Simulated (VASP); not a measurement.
Input for VASP

### KPOINTS
```
Automatic mesh
0
Gamma
2 2 2
0 0 0
```

### POSCAR
```
ZrAg2
1
   -1.7716700000     1.7716700000     4.5049200000
    1.7716700000    -1.7716700000     4.5049200000
    1.7716700000     1.7716700000    -4.5049200000
Zr Ag
1 2
Direct
  0.0000000000   0.0000000000   0.0000000000
  0.6724900000   0.6724900000   0.0000000000
  0.3275100000   0.3275100000   0.0000000000
```

### INCAR
```
SYSTEM = ZrAg2
PREC = Accurate
ENCUT = 400
EDIFF = 1E-6
NELM = 25
ALGO = VeryFast
LREAL = .FALSE.
LASPH = .TRUE.
ISMEAR = 0
SIGMA = 0.05
GGA = PE
LMAXMIX = 4
LWAVE = .FALSE.
LCHARG = .FALSE.
ISIF = 2
HFSCREEN = 0.2
AEXX = 0.25
LHFCALC = .TRUE.
PRECFOCK = Fast
ISYM = 3
```

POTCAR, in this order: Zr_sv Ag (PBE.64 set). Program: vasp_std.

Output of the run:

### standard output
```
 POSCAR found type information on POSCAR ZrAg
 POSCAR found :  2 types and       3 ions
 Reading from existing POTCAR
 Reading from existing POTCAR
 LDA part: xc-table for (Slater+PW92), standard interpolation
 POSCAR, INCAR and KPOINTS ok, starting setup
 WAVECAR not read
 entering main loop
       N       E                     dE             d eps       ncg     rms          rms(c)
RMM:   1    -0.225507458661E+04   -0.22551E+04   -0.13398E+04    84   0.119E+03
RMM:   2    -0.252716953901E+04   -0.27209E+03   -0.34710E+03    84   0.339E+02
RMM:   3    -0.256084860531E+04   -0.33679E+02   -0.78337E+02    84   0.140E+02
RMM:   4    -0.256416378637E+04   -0.33152E+01   -0.16278E+02    84   0.659E+01
RMM:   5    -0.256382507099E+04    0.33872E+00   -0.43370E+01    84   0.348E+01
RMM:   6    -0.256410900851E+04   -0.28394E+00   -0.22526E+01    84   0.216E+01
RMM:   7    -0.256403750711E+04    0.71501E-01   -0.26040E+01    84   0.221E+01
RMM:   8    -0.256420853053E+04   -0.17102E+00   -0.19462E+01    84   0.172E+01
RMM:   9    -0.256371365068E+04    0.49488E+00   -0.21259E+01   287   0.225E+01
RMM:  10    -0.256352232618E+04    0.19132E+00   -0.26161E+00   281   0.913E+00
RMM:  11    -0.256344004021E+04    0.82286E-01   -0.18282E+00   285   0.887E+00
RMM:  12    -0.256338851998E+04    0.51520E-01   -0.18089E+00   291   0.856E+00    0.169E+01
RMM:  13     0.134373167888E+03    0.26978E+04   -0.79966E+01   324   0.675E+01    0.191E+01
RMM:  14     0.133627412172E+03   -0.74576E+00   -0.24232E+01   307   0.357E+01    0.350E+00
RMM:  15     0.136652606858E+03    0.30252E+01   -0.47522E+00   289   0.122E+01    0.190E+00
RMM:  16     0.136772237281E+03    0.11963E+00   -0.27855E+00   285   0.100E+01    0.120E+00
RMM:  17     0.137091903441E+03    0.31967E+00   -0.30595E+00   290   0.102E+01    0.769E-01
RMM:  18     0.137064523890E+03   -0.27380E-01   -0.30151E+00   297   0.976E+00    0.510E-01
RMM:  19     0.137214436658E+03    0.14991E+00   -0.32160E+00   297   0.101E+01    0.374E-01
RMM:  20     0.137194127516E+03   -0.20309E-01   -0.31445E+00   302   0.987E+00    0.251E-01
RMM:  21     0.137312155302E+03    0.11803E+00   -0.33140E+00   303   0.101E+01    0.255E-01
RMM:  22     0.137293413766E+03   -0.18742E-01   -0.31831E+00   309   0.992E+00    0.214E-01
RMM:  23     0.137369228212E+03    0.75814E-01   -0.34033E+00   310   0.102E+01    0.243E-01
RMM:  24     0.137376406462E+03    0.71782E-02   -0.31588E+00   312   0.100E+01    0.270E-01
RMM:  25     0.137445546247E+03    0.69140E-01   -0.33797E+00   313   0.103E+01

 -----------------------------------------------------------------------------
|                                                                             |
|           W    W    AA    RRRRR   N    N  II  N    N   GGGG   !!!           |
|           W    W   A  A   R    R  NN   N  II  NN   N  G    G  !!!           |
|           W    W  A    A  R    R  N N  N  II  N N  N  G       !!!           |
|           W WW W  AAAAAA  RRRRR   N  N N  II  N  N N  G  GGG   !            |
|           WW  WW  A    A  R   R   N   NN  II  N   NN  G    G                |
|           W    W  A    A  R    R  N    N  II  N    N   GGGG   !!!           |
|                                                                             |
|     The electronic self-consistency was not achieved in the given           |
|     number of steps (NELM). The forces and other quantities evaluated       |
|     might not be reliable so examine the results carefully. If you find     |
|     spurious results, we suggest increasing NELM, if you were close to      |
|     convergence or switching to a different ALGO or adjusting the           |
|     density mixing parameters otherwise.                                    |
|                                                                             |
 -----------------------------------------------------------------------------

   1 F= 0.13744555E+03 E0= 0.13745014E+03  d E =-.918526E-02
```

File OUTCAR:
```
------------------------ aborting loop EDIFF was not reached (unconverged)  ----------------------------
  FORCE on cell =-STRESS in cart. coord.  units (eV):
  Direction    XX          YY          ZZ          XY          YZ          ZX
  --------------------------------------------------------------------------------------
  Total      -94.3147956    -94.3147956    -95.2486068      0.0000000      0.0000000      0.0000000
  in kB    -2671.6383774  -2671.6383774  -2698.0902817      0.0000000      0.0000000      0.0000000
  external PRESSURE =   -2680.4556788 kB  Pullay stress =       0.0000000 kB
  volume of cell :       56.56
      direct lattice vectors                 reciprocal lattice vectors
    -1.771670000  1.771670000  4.504920000     0.000000000  0.282219601  0.110989762
     1.771670000 -1.771670000  4.504920000     0.282219601  0.000000000  0.110989762
     1.771670000  1.771670000 -4.504920000     0.282219601  0.282219601  0.000000000
 POSITION                                       TOTAL-FORCE (eV/Angst)
 -----------------------------------------------------------------------------------
      0.00000      0.00000      0.00000         0.000000     -0.000000      0.000000
      0.00000      0.00000      6.05903        -0.000000     -0.000000      0.229289
      0.00000      0.00000      2.95081        -0.000000      0.000000     -0.229289
 -----------------------------------------------------------------------------------
    total drift:                                0.052649      0.161561     -0.430491
  FREE ENERGIE OF THE ION-ELECTRON SYSTEM (eV)
  ---------------------------------------------------
  free  energy   TOTEN  =       137.4455462474 eV

  energy  without entropy=      137.4547315025  energy(sigma->0) =      137.45013887

  exchange ACFDT corr.  =        -0.04829393  see jH, gK, PRB 81, 115126
```
(Selected blocks of OUTCAR.)

Task: Read the log: what went wrong, and how is it fixed?

Result: The cause: a hybrid functional was run with ALGO = VeryFast. The run did not converge; its last values are not results. Against the sound run, the energy per atom (σ→0) rises by 51.060 eV/atom; the pressure falls by 268.43 GPa; the largest force drops by 0.164 eV/Å. To mend it, set ALGO = Normal.

The mended run (HSE06 screened hybrid, plane waves, VASP's PBE PAW potentials (set 64)) converges, and its OSZICAR ends with
```
   1 F= -.15728980E+02 E0= -.15728980E+02  d E =-.159115E-23
```

The structure comes from a computed database's ZrAg2 entry (I4/mmm); how it stands against other phases isn't given here. The cell was not relaxed at this level. The 2×2×2 k-mesh is too coarse for a metal such as this one, so the mended run shows that the self-consistency converges, not a k-converged energy.
